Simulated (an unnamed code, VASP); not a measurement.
## Cross-check of FeSi between VASP and the unnamed code

One calculation is typed for both programs; each brings its own data sets and cutoff. How far apart do they land? The cell is a member of a volume series, scaled by 0.96 from a relaxed one, so a pressure remains.

Method: plane waves, with VASP 6.6.1 beside it; single point at r2SCAN with rVV10, in the unnamed code.

## 1. Starting point

It takes space group P2_13 (No. 198, cubic). The conventional cell has a = 4.365 Å, b = 4.365 Å, c = 4.365 Å, α = 90.00°, β = 90.00°, γ = 90.00°. Nearest to Fe lie 7 Si at 2.23 to 2.42 Å. Si has 7 Fe at 2.23 to 2.42 Å nearest. Farther neighbours are not listed.

## 2. The unnamed code: single point, r2SCAN with rVV10, volume scaled by 0.96

The unnamed code runs on its default PAW (the set named soft_2) files.

A single point gives forces, pressure and levels at one fixed geometry, so differences don't come from the geometry; what else differs is listed under the comparison.

Contents of input.yaml:

```yaml
crystal:
  lattice:
    - [4.3652404788, 0.0, 0.0]
    - [0.0, 4.3652404788, 0.0]
    - [0.0, 0.0, 4.3652404788]
  atoms:
    - { symbol: Fe, position: [0.8603199468, 0.6396800532, 0.3603199468], spin: 1.204 }
    - { symbol: Fe, position: [0.6396800532, 0.3603199468, 0.8603199468], spin: 1.204 }
    - { symbol: Fe, position: [0.3603199468, 0.8603199468, 0.6396800532], spin: 1.204 }
    - { symbol: Fe, position: [0.1396800532, 0.1396800532, 0.1396800532], spin: 1.204 }
    - { symbol: Si, position: [0.1548537651, 0.3451462349, 0.6548537651], spin: -0.069 }
    - { symbol: Si, position: [0.3451462349, 0.6548537651, 0.1548537651], spin: -0.069 }
    - { symbol: Si, position: [0.6548537651, 0.1548537651, 0.3451462349], spin: -0.069 }
    - { symbol: Si, position: [0.8451462349, 0.8451462349, 0.8451462349], spin: -0.069 }
hamiltonian:
  xc: r2scan
  pseudopotentials: { kind: paw }
  dispersion: rvv10
magnetization:
  spin_polarized: true
kpoints:
  mp_grid: { grid: [5, 5, 5] }
scf:
  occupations: { method: gaussian, width: 0.05 }
  n_extra_bands: 10
output:
  forces: true
  stress: true
  eigenvalues: true
```

Launch:

```sh
$ dft run input.yaml --threads 4 --pin off --max-ram 9216MiB --backend cpu --events-out ev --progress --plain --runs-dir out
```

Numbers of over 12 decimals in the logs are rounded to 6 here.

The program printed:

```text
Warning: the band count 50 (scf.n_extra_bands) hosts the net moment |M| = 4.5400 μB (N_el = 80) but caps the reachable moment at 2·n_bands − N_el = 20.0000 μB, below the 52 bands that the automatic rule leaves for it — a moment growing past the seed, or the majority channel's smearing tail, pins there with fewer empty majority states than that count leaves; raise or omit scf.n_extra_bands unless the cap is intended
scf.n_extra_bands = 10 over 40 filled bands (N_el = 80.0): the run solves 50 bands
Engine: dft, aarch64-unknown-linux-gnu
Pseudopotentials: kind: paw
Pseudopotential: Fe, paw, valence charge 16, recommended cutoff 500 eV (meta_gga), Fe.paw
Pseudopotential: Si, paw, valence charge 4, recommended cutoff 500 eV (meta_gga), Si.paw
Functional definition: r2SCAN+rVV10
  parameter k0 = 0.174
  parameter k1 = 0.065
  parameter a1 = 4.9479
  exchange = r2scan_x(k0 = k0, k1 = k1, a1 = a1)
  correlation = r2scan_c + rvv10(11.95, 0.0093)
Crystal: 8 atoms, lattice volume = 83.181 Å³
Basis set: ecut = 500 eV, 2103 PW (Γ), exchange–correlation on 144×144×144 points (64 copies of the dense FFT grid, shifted against one another)
Bands: 50, of which v1, the nominal top of the filled ones, is band 40 counted from 1 (39 counted from 0)
Symmetry: 12 space group operations
Space group: P213 (ITA 198), of the structure as read, at distance tolerance 4.4e-5 Å
Magnetic group: BNS 198.9 (UNI 1511), of the structure as read, at distance tolerance 4.4e-5 Å
k-points: 11 of 125 (time reversal used)
Non-local potential: Fe, projectors of the file, l = 0: 3, l = 1: 2, l = 2: 3, l = 3: 1
Non-local potential: Si, projectors of the file, l = 0: 2, l = 1: 2, l = 2: 2
PAW form: soft (Blöchl's): semilocal exchange-correlation on the pseudo side does not see the compensation charge
rVV10 density: all electrons in the spheres
PAW frozen core: Fe, regenerated for the run's functional (the file was generated under x = pbe(κ = 0.804, μ = 0.219515), c = pbe(β = 0.066725))
PAW frozen core: Si, regenerated for the run's functional (the file was generated under x = pbe(κ = 0.804, μ = 0.219515), c = pbe(β = 0.066725))
PAW one-centre angular grid: Fe, 590 points (default); XC on 160 Gauss nodes
PAW one-centre angular grid: Si, 302 points (default); XC on 160 Gauss nodes
Initial density: superposition of atomic densities (chi_scale 0.1, normalization cell)
Starting moments: Σ|m| = 5.092 μB on 8 of 8 sites
Initial wavefunctions: pseudopotential atomic-orbital guess
Functional: x = r2scan, c = r2scan + rvv10(b = 11.95, C = 0.0093); τ floored in thin density (d = 2e-4 eV/Å³)
SCF iter   1: F=—  HF=-20478.625309 eV  |F-HF|=—  |Δ(HF+E_count)|=         —  Δρ=4.75e-2 (↑3.47e-2 ↓4.75e-2)  dr2=3.25e0  dr2_τ=7.40e-2  dr2_m=7.72e-2  M=4.013 μB ∫|m|=4.896 μB  β_m=1.00  ethr=3.10e-3  ⟨swp⟩=7.0  Hψ=4257  notcnv=0  defer=1
Mixer restart at iter 1: flushing history
preconditioner: auto → Resta (q_TF=auto, 2.711 Å⁻¹)  ε∞=15.3  [insulator: Δε(μ)=0.098 eV  Ē_g=7.472 eV  σ=0.050 eV  W_gap=0.82  n_scr=26 (ndim 8)  ℏωp=28.2 eV  f_vac=0.000  D(μ)=2.73/eV (n_scr^D=18)  ε∞_Penn≈15.3]
spin=Collinear: Resta preconditioning applied to the charge; magnetization (m = ρ↑ − ρ↓) channel mixes plain (no charge-response kernel on spin).
SCF iter   2: F=—  HF=-20485.668339 eV  |F-HF|=—  |Δ(HF+E_count)|=    7.04e0  Δρ=2.20e-2 (↑1.79e-2 ↓2.20e-2)  dr2=1.22e0  dr2_τ=8.55e-3  dr2_m=2.29e-2  M=4.036 μB ∫|m|=5.123 μB  β_m=1.00  ethr=3.10e-3  ⟨swp⟩=2.5  Hψ=1930  notcnv=0  defer=90  κ⁻¹=1.0e0(r=1)
preconditioner: auto → Kerker (q_TF=auto, 2.711 Å⁻¹)  [metal: Δε(μ)=0.020 eV  Ē_g=7.279 eV  σ=0.050 eV  W_gap=0.22  n_scr=26 (ndim 8)  ℏωp=28.2 eV  f_vac=0.000  D(μ)=4.26/eV (n_scr^D=32)]
spin=Collinear: Kerker preconditioning applied to the charge; magnetization (m = ρ↑ − ρ↓) channel mixes plain (no charge-response kernel on spin).
SCF iter   3: F=—  HF=-20491.052299 eV  |F-HF|=—  |Δ(HF+E_count)|=    5.38e0  Δρ=1.60e-2 (↑1.53e-2 ↓1.60e-2)  dr2=1.04e0  dr2_τ=8.94e-4  dr2_m=1.88e-3  M=4.048 μB ∫|m|=5.192 μB  β_m=1.00  ethr=1.52e-3  ⟨swp⟩=2.0  Hψ=1225  notcnv=0  defer=90  κ⁻¹=2.2e-2(r=2)
SCF iter   4: F=—  HF=-20496.477131 eV  |F-HF|=—  |Δ(HF+E_count)|=    5.42e0  Δρ=9.49e-3 (↑9.49e-3 ↓9.18e-3)  dr2=4.70e-1  dr2_τ=3.92e-4  dr2_m=4.33e-4  M=4.059 μB ∫|m|=5.252 μB  β_m=1.00  ethr=1.30e-3  ⟨swp⟩=3.0  Hψ=1668  notcnv=0  defer=90  κ⁻¹=1.3e-2(r=3)
SCF iter   5: F=—  HF=-20494.762334 eV  |F-HF|=—  |Δ(HF+E_count)|=    1.71e0  Δρ=5.05e-3 (↑4.54e-3 ↓5.05e-3)  dr2=2.53e-2  dr2_τ=1.06e-3  dr2_m=2.96e-4  M=4.088 μB ∫|m|=5.340 μB  β_m=1.00  ethr=5.88e-4  ⟨swp⟩=3.0  Hψ=2052  notcnv=0  defer=93  κ⁻¹=1.3e-3(r=4)
SCF iter   6: F=—  HF=-20496.706661 eV  |F-HF|=—  |Δ(HF+E_count)|=         —  Δρ=2.48e-3 (↑1.83e-3 ↓2.48e-3)  dr2=8.15e-3  dr2_τ=8.37e-5  dr2_m=2.70e-4  M=4.106 μB ∫|m|=5.375 μB  β_m=1.00  ethr=3.17e-5  ⟨swp⟩=3.0  Hψ=2226  notcnv=0  defer=93
Mixer restart at iter 6: flushing history
SCF iter   7: F=—  HF=-20496.751355 eV  |F-HF|=—  |Δ(HF+E_count)|=   4.47e-2  Δρ=2.41e-3 (↑1.99e-3 ↓2.41e-3)  dr2=1.13e-2  dr2_τ=9.66e-5  dr2_m=4.79e-5  M=4.110 μB ∫|m|=5.386 μB  β_m=1.00  ethr=1.02e-5  ⟨swp⟩=2.2  Hψ=1381  notcnv=0  defer=93  κ⁻¹=1.0e0(r=1)
SCF iter   8: F=—  HF=-20496.704042 eV  |F-HF|=—  |Δ(HF+E_count)|=   4.73e-2  Δρ=2.89e-3 (↑2.42e-3 ↓2.89e-3)  dr2=1.41e-2  dr2_τ=1.28e-4  dr2_m=8.15e-5  M=4.104 μB ∫|m|=5.374 μB  β_m=1.00  ethr=1.02e-5  ⟨swp⟩=2.0  Hψ=1496  notcnv=0  defer=93  κ⁻¹=4.1e-1(r=2)
SCF iter   9: F=—  HF=-20496.802567 eV  |F-HF|=—  |Δ(HF+E_count)|=   9.85e-2  Δρ=6.78e-4 (↑5.92e-4 ↓6.78e-4)  dr2=1.35e-3  dr2_τ=4.91e-6  dr2_m=1.68e-5  M=4.123 μB ∫|m|=5.412 μB  β_m=1.00  ethr=1.02e-5  ⟨swp⟩=2.0  Hψ=2108  notcnv=0  defer=93  κ⁻¹=1.3e-3(r=3)
SCF iter  10: F=—  HF=-20496.804514 eV  |F-HF|=—  |Δ(HF+E_count)|=   1.95e-3  Δρ=4.65e-4 (↑4.02e-4 ↓4.65e-4)  dr2=5.72e-4  dr2_τ=1.98e-6  dr2_m=2.88e-6  M=4.125 μB ∫|m|=5.416 μB  β_m=1.00  ethr=1.69e-6  ⟨swp⟩=2.7  Hψ=1678  notcnv=0  defer=93  κ⁻¹=6.1e-4(r=4)
SCF iter  11: F=—  HF=-20496.807859 eV  |F-HF|=—  |Δ(HF+E_count)|=   3.34e-3  Δρ=8.59e-5 (↑8.59e-5 ↓8.22e-5)  dr2=1.23e-5  dr2_τ=5.40e-8  dr2_m=9.20e-8  M=4.128 μB ∫|m|=5.424 μB  β_m=1.00  ethr=7.15e-7  ⟨swp⟩=2.0  Hψ=1626  notcnv=0  defer=93  κ⁻¹=2.7e-4(r=5)
SCF iter  12: F=—  HF=-20496.808018 eV  |F-HF|=—  |Δ(HF+E_count)|=   1.59e-4  Δρ=4.74e-5 (↑4.74e-5 ↓4.39e-5)  dr2=3.46e-6  dr2_τ=2.19e-8  dr2_m=5.86e-8  M=4.128 μB ∫|m|=5.424 μB  β_m=1.00  ethr=1.54e-8  ⟨swp⟩=2.0  Hψ=1810  notcnv=0  defer=93  κ⁻¹=6.6e-5(r=6)
SCF iter  13: F=—  HF=-20496.808119 eV  |F-HF|=—  |Δ(HF+E_count)|=   1.01e-4  Δρ=2.66e-5 (↑1.95e-5 ↓2.66e-5)  dr2=4.32e-7  dr2_τ=2.66e-8  dr2_m=3.07e-8  M=4.128 μB ∫|m|=5.425 μB  β_m=1.00  ethr=4.32e-9  ⟨swp⟩=2.1  Hψ=1903  notcnv=0  defer=93  κ⁻¹=8.9e-6(r=7)
SCF iter  14: F=—  HF=-20496.808121 eV  |F-HF|=—  |Δ(HF+E_count)|=   1.48e-6  Δρ=3.51e-5 (↑3.51e-5 ↓2.66e-5)  dr2=2.15e-6  dr2_τ=2.96e-9  dr2_m=1.67e-8  M=4.128 μB ∫|m|=5.425 μB  β_m=1.00  ethr=5.40e-10  ⟨swp⟩=2.0  Hψ=1985  notcnv=0  defer=93  κ⁻¹=5.8e-6(r=8)
SCF iter  15: F=—  HF=-20496.808122 eV  |F-HF|=—  |Δ(HF+E_count)|=   1.54e-6  Δρ=1.40e-5 (↑1.40e-5 ↓1.02e-5)  dr2=2.61e-7  dr2_τ=8.38e-10  dr2_m=5.70e-9  M=4.128 μB ∫|m|=5.425 μB  β_m=1.00  ethr=5.40e-10  ⟨swp⟩=2.0  Hψ=1626  notcnv=0  defer=93  κ⁻¹=2.6e-6(r=8)
SCF iter  16: F=—  HF=-20496.808123 eV  |F-HF|=—  |Δ(HF+E_count)|=   8.75e-7  Δρ=1.98e-6 (↑1.98e-6 ↓1.88e-6)  dr2=4.26e-9  dr2_τ=6.84e-11  dr2_m=7.54e-10  M=4.128 μB ∫|m|=5.425 μB  β_m=1.00  ethr=3.26e-10  ⟨swp⟩=2.2  Hψ=1967  notcnv=0  defer=93  κ⁻¹=4.0e-7(r=8)
SCF iter  17: F=-20496.808123 eV  HF=-20496.808123 eV  |F-HF|=4.85e-9  |Δ(HF+E_count)|=   8.19e-8  Δρ=1.62e-6 (↑1.49e-6 ↓1.62e-6)  dr2=5.30e-9  dr2_τ=2.49e-11  dr2_m=3.29e-11  M=4.128 μB ∫|m|=5.425 μB  ethr=5.32e-12  ⟨swp⟩=7.4  Hψ=4365  notcnv=0
SCF 1 converged in 17 iterations: F = -20496.808123 eV  dr2 = 5.30e-9
  greatest PAW one-centre occupation: 1.003 electrons in one spin orbital (limit 2), on the Fe atom at site 3 (counted from 0), in its partial waves of l = 1
this state was not tested for a lower state beside it, because the mixer in use, unlike msr1, does not test its closes by its own steps (another_mixer; see scf.mixing.algorithm and scf.lower_state_search)
SCF converged after 17 iterations
Magnetization: 4.1283 μB (42.0642 up, 37.9358 down)
Absolute magnetization: 5.4254 μB (∫|ρ↑−ρ↓|, with the PAW one-centre terms)
Spin contamination: 0.1590 ħ² per cell (⟨S²⟩ above its minimum at these occupations)
Per-site moments (μB) at R_I (Å): [(1.166350, 0.918603), (1.166350, 0.918603), (1.166350, 0.918603), (1.166350, 0.918603), (-0.062461, 0.918603), (-0.062461, 0.918603), (-0.062461, 0.918603), (-0.062461, 0.918603)]
Free energy (F): -20496.808123 eV
Harris-Foulkes:  -20496.808123 eV  (|F-HF|=4.85e-9)
Internal energy: -20496.803632 eV  (E = F + TS)
E sigma→0 (E₀):  -20496.805878 eV
Entropy (-TS):   -0.004491 eV (-0.561 meV/atom)
Fermi energy:    17.914301 eV
--- Per-component energies (eV) ---
  E_band       = -807.044596
  E_kinetic    = 1623.744847
  E_local      = -10254.643520  (includes V_loc(G=0)·N_el)
  E_nonlocal   = 961.132727
  E_hartree    = 4494.087508
  E_xc         = -675.466646
  E_vxc        = -904.895737  (∫ρ·V_xc dr)
  E_paw        = -7583.098587  (= ΣΔE_a)
  E_vpaw       = -1280.112532  (= ΣTr[D̂ρ^β])
  E_aug_tail   = 0.000692  (compensation charges beyond the density's cutoff)
  E_vtau       = 59.563495  (kinetic-family band-sum trace: ∫τ·v_τ [+ j·A + Jᵃ·Aᵃ] dr)
  E_ewald      = -9061.097022
  E_core_change = -1.463632  (= ΣΔE_core)
  E_smearing   = -0.004491  (= −TS)
  E_closure    = -0.000000  (closes the sum)
  Σ components = -20496.808123   (vs F -20496.808123, Δ=0.00e0)
--- Forces (eV/Å), atoms counted from 1 ---
  atom   1  Fe    -0.07326685     0.07326685    -0.07326685
  atom   2  Fe     0.07326685    -0.07326685    -0.07326685
  atom   3  Fe    -0.07326685    -0.07326685     0.07326685
  atom   4  Fe     0.07326685     0.07326685     0.07326685
  atom   5  Si    -0.01857169     0.01857169    -0.01857169
  atom   6  Si     0.01857169    -0.01857169    -0.01857169
  atom   7  Si    -0.01857169    -0.01857169     0.01857169
  atom   8  Si     0.01857169     0.01857169     0.01857169
  max |Σ_I F_I| component: 1.32e-16 eV/Å
--- Stress (GPa, compression-positive) ---
       10.317794       0.000000       0.000000
        0.000000      10.317794       0.000000
        0.000000       0.000000      10.317794
  P = ⅓ Tr σ = 10.3178 GPa (103.178 kbar)
--- Band table (eV; the first three rows and the last of 22) ---
  k-point 0 ↑: bands = [... 36 lower, 16.7421, 16.7421, 16.7841, 16.7841, 17.7456, 17.7456, 17.7456, 21.0519, ... 6 higher]
  k-point 1 ↑: bands = [... 36 lower, 16.5350, 16.7028, 16.8056, 16.9936, 17.4457, 17.6019, 18.5029, 20.1634, ... 6 higher]
  k-point 2 ↑: bands = [... 36 lower, 16.4731, 16.5541, 16.9247, 16.9365, 17.2633, 17.3058, 18.9150, 19.3088, ... 6 higher]
  k-point 10 ↓: bands = [... 36 lower, 17.4573, 17.6396, 17.6639, 17.7954, 19.1568, 19.2106, 19.5496, 19.6554, ... 6 higher]
```

Wall time 14 s (4 threads of Arm Neoverse V1, shared host); peak memory 0.63 GiB; 55 s of CPU time.

Reading the cycles: dr2 is the Hartree energy of the density residual (eV), the measure of convergence; HF is the Harris–Foulkes estimate of the energy, which meets the free energy F at convergence.

The run ends at a pressure of 10.32 GPa, with forces up to 0.13 eV/Å.

(Part 1 of 3 ends here.)

[Lines on the potential files, build, host, timing and source positions are cut from VASP's logs without a mark.]

[Logs are printed without paths, hosts, clocks, repeated set-up lines and the standing remarks that a program may print on its own settings, such as how far it seeks lower states.]

[Hosts, paths, dates, database ids (printed as entryN), source tags and the programs' standing remarks are cut or masked in the printed files.]
